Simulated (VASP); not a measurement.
# Rb2YGe2 (I4/mmm) in VASP: single point with PBE

Aim: the single point of Rb2YGe2 with PBE.

Program: VASP 6.6.1. These are calculated values, not measurements. Logs are shortened: lines on timing, memory, paths and dates and some standing lists are left out, and cuts for length are marked.

**1. The cell of the first run**

Symmetry: I4/mmm, No. 139, tetragonal system. Conventional cell: a = 4.414 Å, b = 4.414 Å, c = 15.571 Å, α = 90.00°, β = 90.00°, γ = 90.00°. Within 4.5 Å of Y (site symmetry 4/mmm) lie 8 Ge at 3.35 Å and 4 Y at 4.41 Å and 8 Rb at 4.47 Å. Within 4.1 Å of Rb (site symmetry -4m2) lie 4 Rb at 3.12 Å and 4 Ge at 3.47 Å. Ge (site symmetry 4mm) has 1 Ge at 2.43 Å within 3.2 Å.

**2. Single point, PBE**

INCAR

```
SYSTEM = Rb2YGe2
PREC     = Accurate       ! precision mode
ENCUT    = 520            ! plane-wave cutoff, eV
EDIFF    = 1E-6           ! SCF threshold, eV
ISMEAR   = -1             ! smearing method
SIGMA    = 0.05           ! smearing width, eV
LREAL    = .FALSE.        ! projectors in reciprocal space
LASPH    = .TRUE.         ! aspherical terms in the spheres
NELM     = 100            ! most SCF steps
ALGO     = Normal         ! electronic algorithm
ISIF     = 2              ! what is computed and relaxed
LWAVE    = .FALSE.        ! write WAVECAR
LCHARG   = .FALSE.        ! write CHGCAR
GGA      = PE             ! functional
NBANDS   = 36             ! bands
```

KPOINTS

```
Automatic mesh
0
G
  7 7 7
  0 0 0
```

POSCAR

```
Rb2YGe2
1.0
   -2.2067637300      2.2067637300      7.7852814627
    2.2067637300     -2.2067637300      7.7852814627
    2.2067637300      2.2067637300     -7.7852814627
Y Rb Ge
1 2 2
Direct
    0.0000000000      0.0000000000      0.0000000000
    0.2500000000      0.7500000000      0.5000000000
    0.7500000000      0.2500000000      0.5000000000
    0.4219467328      0.4219467328      0.0000000000
    0.5780532672      0.5780532672      0.0000000000
```

Potentials or basis: VASP PAW PBE potentials, release 64 (Y_sv, Rb_sv, Ge_d).

The run is started by

```console
$ cat potpaw_PBE.64/Y_sv/POTCAR potpaw_PBE.64/Rb_sv/POTCAR potpaw_PBE.64/Ge_d/POTCAR > POTCAR
$ mpirun -np 1 vasp_std > vasp.out
```

OUTCAR:

```text
SYSTEM = Rb2YGe2
   PREC = Accurate
   ENCUT = 520
   EDIFF = 1E-6
   ISMEAR = -1
   LREAL = .FALSE.
   LASPH = .TRUE.
   NELM = 100
   ISIF = 2
   GGA = PE

 ion  position               nearest neighbor table
   1  0.000  0.000  0.000-   5 3.35   5 3.35   5 3.35   4 3.35   5 3.35   4 3.35   4 3.35   4 3.35
                             3 4.47   3 4.47   2 4.47   2 4.47   2 4.47   3 4.47   2 4.47   3 4.47
   2  0.250  0.750  0.500-   3 3.12   3 3.12   3 3.12   3 3.12   4 3.47   5 3.47   5 3.47   4 3.47
                             1 4.47   1 4.47   1 4.47   1 4.47
   3  0.750  0.250  0.500-   2 3.12   2 3.12   2 3.12   2 3.12   4 3.47   5 3.47   5 3.47   4 3.47
                             1 4.47   1 4.47   1 4.47   1 4.47
   4  0.422  0.422  0.000-   5 2.43   1 3.35   1 3.35   1 3.35   1 3.35   2 3.47   3 3.47   2 3.47
                             3 3.47
   5  0.578  0.578  0.000-   4 2.43   1 3.35   1 3.35   1 3.35   1 3.35   3 3.47   2 3.47   3 3.47
                             2 3.47

  LATTYP: Found a body centered tetragonal cell.
 ALAT       =     4.4135274600
 C/A-ratio  =     3.5279179900

  Lattice vectors:

 A1 = (  -2.2067637300,   2.2067637300,   7.7852814627)
 A2 = (   2.2067637300,  -2.2067637300,   7.7852814627)
 A3 = (   2.2067637300,   2.2067637300,  -7.7852814627)

Analysis of symmetry for initial positions (statically):
=====================================================================
 Subroutine PRICEL returns:
 Original cell was already a primitive cell.

 Routine SETGRP: Setting up the symmetry group for a
 body centered tetragonal supercell.

 Subroutine GETGRP returns: Found 16 space group operations
 (whereof 16 operations were pure point group operations)
 out of a pool of 16 trial point group operations.

The static configuration has the point symmetry D_4h.

Analysis of symmetry for dynamics (positions and initial velocities):
=====================================================================
 Subroutine PRICEL returns:
 Original cell was already a primitive cell.

 Routine SETGRP: Setting up the symmetry group for a
 body centered tetragonal supercell.

 Subroutine GETGRP returns: Found 16 space group operations
 (whereof 16 operations were pure point group operations)
 out of a pool of 16 trial point group operations.

The dynamic configuration has the point symmetry D_4h.

 Subroutine INISYM returns: Found 16 space group operations
 (whereof 16 operations are pure point group operations),
 and found     1 'primitive' translations

----------------------------------------------------------------------------------------

                                     Primitive cell

  volume of cell :     151.6512

  direct lattice vectors                    reciprocal lattice vectors
    -2.206763730  2.206763730  7.785281463     0.000000000  0.226576136  0.064223754
     2.206763730 -2.206763730  7.785281463     0.226576136  0.000000000  0.064223754
     2.206763730  2.206763730 -7.785281463     0.226576136  0.226576136  0.000000000

  length of vectors
     8.387503787  8.387503787  8.387503787     0.235502518  0.235502518  0.320427045

  position of ions in fractional coordinates (direct lattice)
     0.000000000  0.000000000  0.000000000
     0.250000000  0.750000000  0.500000000
     0.750000000  0.250000000  0.500000000
     0.421946733  0.421946733  0.000000000
     0.578053267  0.578053267  0.000000000

  ion indices of the primitive-cell ions
   primitive index   ion index
                 1           1
                 2           2
                 3           3
                 4           4
                 5           5

----------------------------------------------------------------------------------------

 KPOINTS: Automatic mesh

Automatic generation of k-mesh.
 Grid dimensions read from file:
 generate k-points for:    7    7    7

 Generating k-lattice:

  Cartesian coordinates                     Fractional coordinates (reciprocal lattice)
     0.000000000  0.032368019  0.009174822     0.142857143  0.000000000  0.000000000
     0.032368019  0.000000000  0.009174822     0.000000000  0.142857143  0.000000000
     0.032368019  0.032368019  0.000000000     0.000000000  0.000000000  0.142857143

  Length of vectors
     0.033643217  0.033643217  0.045775292

  Shift w.r.t. Gamma in fractional coordinates (k-lattice)
     0.000000000  0.000000000  0.000000000

 Subroutine IBZKPT returns following result:
 ===========================================

 Found     40 irreducible k-points:

 Following reciprocal coordinates:
            Coordinates               Weight
  0.000000  0.000000  0.000000      1.000000
  0.142857 -0.000000  0.000000      8.000000
  0.285714  0.000000  0.000000      8.000000
  0.428571 -0.000000  0.000000      8.000000
  0.142857  0.142857  0.000000      8.000000
  0.285714  0.142857  0.000000     16.000000
[... 16 lines left out ...]
 -0.142857  0.285714  0.142857      8.000000
 -0.428571  0.428571  0.142857      8.000000
 [... further k-points ...]
   k-points           NKPTS =     40   k-points in BZ     NKDIM =     40   number of bands    NBANDS=     36
   number of dos      NEDOS =    301   number of ions     NIONS =      5
   total plane-waves  NPLWV = 262144
   dimension x,y,z NGX =    64 NGY =   64 NGZ =   64
   dimension x,y,z NGXF=   128 NGYF=  128 NGZF=  128
   ions per type =               1   2   2
   NGX,Y,Z   is equivalent  to a cutoff of  12.69, 12.69, 12.69 a.u.
   NGXF,Y,Z  is equivalent  to a cutoff of  25.37, 25.37, 25.37 a.u.
 SYSTEM =  Rb2YGe2
   PREC   = accura    normal or accurate (medium, high low for compatibility)
   ISTART =      0    job   : 0-new  1-cont  2-samecut
   ICHARG =      2    charge: 1-file 2-atom 10-const
   ISPIN  =      1    spin polarized calculation?
   LNONCOLLINEAR =      F non collinear calculations
   LSORBIT =      F    spin-orbit coupling
   LASPH  =      T    aspherical Exc in radial PAW
   ENCUT  =  520.0 eV  38.22 Ry    6.18 a.u.  15.60 15.60 15.60*2*pi/ulx,y,z
   NELM   =    100;   NELMIN=  2; NELMDL= -5     # of ELM steps
   EDIFF  = 0.1E-05   stopping-criterion for ELM
   LREAL  =      F    real-space projection
   EDIFFG = 0.1E-04   stopping-criterion for IOM
   NSW    =      0    number of steps for IOM
   IBRION =     -1    ionic relax: 0-MD 1-quasi-New 2-CG
   NFREE  =      0    steps in history (QN), initial steepest desc. (CG)
   ISIF   =      2    stress and relaxation
   ISYM   =      2    0-nonsym 1-usesym 2-fastsym
   POTIM  = 0.5000    time-step for ionic-motion
   TEBEG  =    0.0;   TEEND  =   0.0 temperature during run
   PSTRESS=    0.0 pullay stress
   NELECT =      57.0000    total number of electrons
   NUPDOWN=      -1.0000    fix difference up-down
   EMIN   =  10.00;   EMAX   =-10.00  energy-range for DOS
   EFERMI =   0.00;   METHOD = LEGACY
   ISMEAR =    -1;   SIGMA  =   0.05  broadening in eV -4-tet -1-fermi 0-gaus
   EFERMI_NEDOS =   21; number of points for ismear=-14 and -15
   IALGO  =     38    algorithm
   IMIX   =      4    mixing-type and parameters
     AMIX     =   0.40;   BMIX     =  1.00
     AMIX_MAG =   1.60;   BMIX_MAG =  1.00
  volume/ion in A,a.u.               =      30.33       204.68
  Fermi-wavevector in a.u.,A,eV,Ry     =   1.181457  2.232629 18.991553  1.395840
  Thomas-Fermi vector in A             =   2.317730
   LORBIT       =      0    0 simple, 1 ext, 2 COOP (PROOUT), +10 PAW based schemes
   GGA     = PE    functional components
   LHFCALC =     F    Hartree Fock is set to
   AEXX    =    0.0000 exact exchange contribution
   IVDW    =     0    specifies the selected vdW correction
   LEPSILON=     F    determine dielectric tensor
   LRPA    =     F    only Hartree local field effects (RPA)
 non-spin polarized calculation
  energy-cutoff  :      520.00
  volume of cell :      151.65
 maximum number of plane-waves:      4129
   NGX = 31   NGY = 31   NGZ = 31

 number of electron      57.0000009 magnetization

 Free energy of the ion-electron system (eV)
  ---------------------------------------------------
  ext. energy  EPLUGINS =         0.00000000
  ---------------------------------------------------
  free energy    TOTEN  =       -16.97873946 eV

  energy without entropy =      -16.95625490  energy(sigma->0) =      -16.96749718

 E-fermi :   3.3996     XC(G=0):  -9.0715

 val. band max:        3.3957733069   @ k =  -0.4286  -0.4286   0.2857
 cond. band min:       3.4062618270   @ k =   0.2857   0.2857   0.1429
 fundamental gap:      0.0104885201
 Fermi energy:         3.3996243593

 k-point     1 :       0.0000    0.0000    0.0000
  band No.  band energies     occupation
      1     -40.3736      2.00000
      2     -25.7535      2.00000
      3     -25.0660      2.00000
      4     -20.7042      2.00000
      5     -20.6140      2.00000
      6     -20.6140      2.00000
[... 28 lines left out ...]
     35       5.9060      0.00000
     36       5.9736      0.00000

 k-point     2 :       0.1429   -0.0000    0.0000
  band No.  band energies     occupation
      1     -40.3733      2.00000
      2     -25.7204      2.00000
      3     -25.1009      2.00000
      4     -20.7043      2.00000
      5     -20.6133      2.00000
      6     -20.6131      2.00000
[... 28 lines left out ...]
     35       5.9703      0.00000
     36       6.2557      0.00000

 k-point     3 :       0.2857    0.0000    0.0000
  band No.  band energies     occupation
      1     -40.3728      2.00000
      2     -25.6271      2.00000
      3     -25.1983      2.00000
      4     -20.7047      2.00000
      5     -20.6111      2.00000
      6     -20.6109      2.00000
[... 28 lines left out ...]
     35       6.1430      0.00000
     36       6.4456      0.00000
[... 742 lines left out ...]
 k-point    23 :      -0.1429    0.2857    0.1429
  band No.  band energies     occupation
      1     -40.3725      2.00000
      2     -25.4909      2.00000
      3     -25.3378      2.00000
      4     -20.7050      2.00000
      5     -20.6088      2.00000
      6     -20.6086      2.00000
[... 28 lines left out ...]
     35       6.4234      0.00000
     36       6.9022      0.00000

 k-point    24 :      -0.4286    0.4286    0.1429
  band No.  band energies     occupation
      1     -40.3718      2.00000
      2     -25.4535      2.00000
      3     -25.3577      2.00000
      4     -20.7043      2.00000
      5     -20.6164      2.00000
      6     -20.6135      2.00000
[... 28 lines left out ...]
     35       6.6783      0.00000
     36       7.0058      0.00000

 [... further k-points ...]

------------------------ aborting loop because EDIFF is reached ----------------------------------------

  FORCE on cell =-STRESS in cart. coord.  units (eV):
  Direction    XX          YY          ZZ          XY          YZ          ZX
  --------------------------------------------------------------------------------------
  -------------------------------------------------------------------------------------
  Total        0.0670606      0.0670606      0.0583553      0.0000000      0.0000000      0.0000000
  in kB        0.7084875      0.7084875      0.6165172      0.0000000      0.0000000      0.0000000
  external PRESSURE =       0.6778307 kB  Pullay stress =       0.0000000 kB

 VOLUME and BASIS-vectors are now :
 -----------------------------------------------------------------------------
  energy-cutoff  :      520.00
  volume of cell :      151.65
      direct lattice vectors                 reciprocal lattice vectors
    -2.206763730  2.206763730  7.785281463     0.000000000  0.226576136  0.064223754
     2.206763730 -2.206763730  7.785281463     0.226576136  0.000000000  0.064223754
     2.206763730  2.206763730 -7.785281463     0.226576136  0.226576136  0.000000000

 POSITION                                       TOTAL-FORCE (eV/Angst)
 -----------------------------------------------------------------------------------
      0.00000      0.00000      0.00000         0.000000      0.000000     -0.000000
      2.20676      0.00000      3.89264         0.000000      0.000000     -0.000000
      0.00000      2.20676      3.89264         0.000000      0.000000      0.000000
      0.00000      0.00000      6.56995         0.000000      0.000000      0.006806
      0.00000      0.00000      9.00061        -0.000000     -0.000000     -0.006806
 -----------------------------------------------------------------------------------
    total drift:                               -0.000000     -0.000000      0.000000

  FREE ENERGIE OF THE ION-ELECTRON SYSTEM (eV)
  ---------------------------------------------------
  free  energy   TOTEN  =       -16.9787394574 eV

  energy  without entropy=      -16.9562548966  energy(sigma->0) =      -16.96749718
```

It took 11 min on 1 thread of Intel Xeon Platinum 8375C at 2.90GHz (Ice Lake), shared host; peak memory 0.66 GiB.

What came out:

```yaml
Free_energy: -16.9787 eV
Pressure: 0.1 GPa
Largest_force: 0.007 eV/Å
Band_gap_on_the_k_mesh: zero (an odd number of electrons rules out a gap without spin polarisation)
```

Forces on the atoms (eV/Å):
```
Y    0.000  0.000  0.000
Rb   0.000  0.000  0.000
Rb   0.000  0.000  0.000
Ge   0.000  0.000  0.007
Ge   0.000  0.000 -0.007
```

Levels at points of the mesh, in eV from the Fermi level:
```tsv
k point	band 26	band 27	band 28	band 29	band 30	band 31
(0.00, 0.00, 0.00)	-0.64	-0.64	-0.48	0.13	0.43	0.43
```
